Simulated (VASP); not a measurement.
VASP input:

### KPOINTS
```
Automatic mesh
0
Gamma
2 2 2
0 0 0
```

**POSCAR**
```
MoSi2
1
   -1.6050000000     1.6050000000     3.9250000000
    1.6050000000    -1.6050000000     3.9250000000
    1.6050000000     1.6050000000    -3.9250000000
Si Mo
2 1
Direct
  0.6650000000   0.6650000000   0.0000000000
  0.3350000000   0.3350000000   0.0000000000
  0.0000000000   0.0000000000   0.0000000000
```

INCAR:
```
SYSTEM = MoSi2
PREC = Accurate
ENCUT = 400
EDIFF = 1E-6
NELM = 25
ALGO = VeryFast
LREAL = .FALSE.
LASPH = .TRUE.
ISMEAR = 1
SIGMA = 0.1
GGA = PE
LMAXMIX = 4
LWAVE = .FALSE.
LCHARG = .FALSE.
ISIF = 2
HFSCREEN = 0.2
AEXX = 0.25
LHFCALC = .TRUE.
PRECFOCK = Fast
ISYM = 3
```

POTCAR, in this order: Si Mo_sv (PBE.64 set). Program: vasp_std.

What VASP printed:

### standard output
```
 POSCAR found type information on POSCAR SiMo
 POSCAR found :  2 types and       3 ions
 Reading from existing POTCAR
 Reading from existing POTCAR
 LDA part: xc-table for (Slater+PW92), standard interpolation
 POSCAR, INCAR and KPOINTS ok, starting setup
 WAVECAR not read
 entering main loop
       N       E                     dE             d eps       ncg     rms          rms(c)
RMM:   1    -0.791523377005E+03   -0.79152E+03   -0.75544E+03    60   0.995E+02
RMM:   2    -0.102104766005E+04   -0.22952E+03   -0.26107E+03    60   0.297E+02
RMM:   3    -0.987948497571E+03    0.33099E+02   -0.38307E+02    60   0.138E+02
RMM:   4    -0.994236086544E+03   -0.62876E+01   -0.72041E+01    60   0.535E+01
RMM:   5    -0.995627789160E+03   -0.13917E+01   -0.27594E+01    60   0.322E+01
RMM:   6    -0.996305156012E+03   -0.67737E+00   -0.12175E+01    60   0.179E+01
RMM:   7    -0.996378665350E+03   -0.73509E-01   -0.12347E+01    60   0.180E+01
RMM:   8    -0.996511917737E+03   -0.13325E+00   -0.46917E+00    60   0.117E+01
RMM:   9    -0.996465081398E+03    0.46836E-01   -0.65399E+00   176   0.166E+01
RMM:  10    -0.996426366247E+03    0.38715E-01   -0.11531E+00   186   0.552E+00
RMM:  11    -0.996491110634E+03   -0.64744E-01   -0.69035E-01   180   0.490E+00
RMM:  12    -0.996499317643E+03   -0.82070E-02   -0.67969E-01   184   0.470E+00    0.152E+01
RMM:  13     0.779751051522E+02    0.10745E+04   -0.99920E+00   214   0.286E+01    0.221E+01
RMM:  14     0.779580510399E+02   -0.17054E-01   -0.38169E+00   204   0.126E+01    0.546E+00
RMM:  15     0.787422386719E+02    0.78419E+00   -0.72969E-01   178   0.533E+00    0.280E+00
RMM:  16     0.787768361342E+02    0.34597E-01   -0.68900E-01   180   0.484E+00    0.140E+00
RMM:  17     0.787704129807E+02   -0.64232E-02   -0.67428E-01   183   0.484E+00    0.724E-01
RMM:  18     0.787730627192E+02    0.26497E-02   -0.67084E-01   185   0.478E+00    0.363E-01
RMM:  19     0.787687605786E+02   -0.43021E-02   -0.66798E-01   186   0.478E+00    0.177E-01
RMM:  20     0.787732401995E+02    0.44796E-02   -0.65941E-01   188   0.470E+00    0.817E-02
RMM:  21     0.787758518522E+02    0.26117E-02   -0.66536E-01   197   0.480E+00    0.524E-02
RMM:  22     0.787695548454E+02   -0.62970E-02   -0.66010E-01   190   0.469E+00    0.413E-02
RMM:  23     0.787754725371E+02    0.59177E-02   -0.65746E-01   195   0.475E+00    0.241E-02
RMM:  24     0.787711281426E+02   -0.43444E-02   -0.65742E-01   198   0.470E+00    0.318E-02
RMM:  25     0.787751415324E+02    0.40134E-02   -0.65517E-01   194   0.475E+00

 -----------------------------------------------------------------------------
|                                                                             |
|           W    W    AA    RRRRR   N    N  II  N    N   GGGG   !!!           |
|           W    W   A  A   R    R  NN   N  II  NN   N  G    G  !!!           |
|           W    W  A    A  R    R  N N  N  II  N N  N  G       !!!           |
|           W WW W  AAAAAA  RRRRR   N  N N  II  N  N N  G  GGG   !            |
|           WW  WW  A    A  R   R   N   NN  II  N   NN  G    G                |
|           W    W  A    A  R    R  N    N  II  N    N   GGGG   !!!           |
|                                                                             |
|     The electronic self-consistency was not achieved in the given           |
|     number of steps (NELM). The forces and other quantities evaluated       |
|     might not be reliable so examine the results carefully. If you find     |
|     spurious results, we suggest increasing NELM, if you were close to      |
|     convergence or switching to a different ALGO or adjusting the           |
|     density mixing parameters otherwise.                                    |
|                                                                             |
 -----------------------------------------------------------------------------

   1 F= 0.78775142E+02 E0= 0.78773604E+02  d E =0.461190E-02
```

File OUTCAR:
```
------------------------ aborting loop EDIFF was not reached (unconverged)  ----------------------------
  FORCE on cell =-STRESS in cart. coord.  units (eV):
  Direction    XX          YY          ZZ          XY          YZ          ZX
  --------------------------------------------------------------------------------------
  Total      -51.7469088    -51.7469088    -54.5696929      0.0000000      0.0000000      0.0000000
  in kB    -2049.9594388  -2049.9594388  -2161.7843371      0.0000000      0.0000000      0.0000000
  external PRESSURE =   -2087.2344049 kB  Pullay stress =       0.0000000 kB
  volume of cell :       40.44
      direct lattice vectors                 reciprocal lattice vectors
    -1.605000000  1.605000000  3.925000000     0.000000000  0.311526480  0.127388535
     1.605000000 -1.605000000  3.925000000     0.311526480  0.000000000  0.127388535
     1.605000000  1.605000000 -3.925000000     0.311526480  0.311526480  0.000000000
 POSITION                                       TOTAL-FORCE (eV/Angst)
 -----------------------------------------------------------------------------------
      0.00000      0.00000      5.22025        -0.000000     -0.000000      0.668059
      0.00000      0.00000      2.62975         0.000000      0.000000     -0.668059
      0.00000      0.00000      0.00000        -0.000000      0.000000     -0.000000
 -----------------------------------------------------------------------------------
    total drift:                               -0.049131     -0.009567     -0.000429
  FREE ENERGIE OF THE ION-ELECTRON SYSTEM (eV)
  ---------------------------------------------------
  free  energy   TOTEN  =        78.7751415324 eV

  energy  without entropy=       78.7705296364  energy(sigma->0) =       78.77360423

  exchange ACFDT corr.  =         0.00684118  see jH, gK, PRB 81, 115126
```
(Selected blocks of OUTCAR.)

Task: Read the log: what went wrong, and how is it fixed?

Result: The cause: a hybrid functional was run with ALGO = VeryFast. Convergence was not reached. Against the sound run, the energy per atom (σ→0) increases by 35.367 eV/atom; the pressure drops by 205.03 GPa; the largest force rises by 0.623 eV/Å. To mend it, set ALGO = Normal and raise NELM to 100: the mended run needs 75 electronic steps, more than the 25 allowed here.

The mended run (HSE06 screened hybrid, plane waves, VASP's PBE PAW potentials (set 64)) converges, and its OSZICAR ends with
```
   1 F= -.27325309E+02 E0= -.27326844E+02  d E =0.460526E-02
```

The compound is MoSi2 in the MoSi2 type structure. The cell was not relaxed at this level.
